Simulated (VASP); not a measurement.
Here is the system:

```yaml
crystal:
  lattice:
    - [2.86821, 0.00000, 0.00000]
    - [-1.43410, 2.48394, 0.00000]
    - [0.00000, 0.00000, 4.76657]
  atoms:
    - { symbol: Au, position: [0.33333, 0.66667, 0.25000] }
    - { symbol: Au, position: [0.66667, 0.33333, 0.75000] }
```

All values below come from PBEsol GGA with spin-orbit coupling, VASP's PBE PAW potentials (set 64) (plane waves; VASP). Run with 400 eV cut-off, 13×13×7 Γ-centred mesh, Gaussian smearing of 0.050 eV, potentials Au.

The job: Au (relaxed from the hcp structure, space group P6_3/mmc), 2 atoms, PBEsol+SOC, static run, 400 eV, 13×13×7 Γ-centred mesh. Roughly how much core time does it take on a busy server core?

About 90 core-seconds (one run on a shared machine, a rough figure). It had 84 irreducible k-points, 30 bands, up to 1256 plane waves and 12 electronic steps.

The structure was generated: Au was put into the hcp type (P6_3/mmc), which need not be its known phase. It was relaxed first.
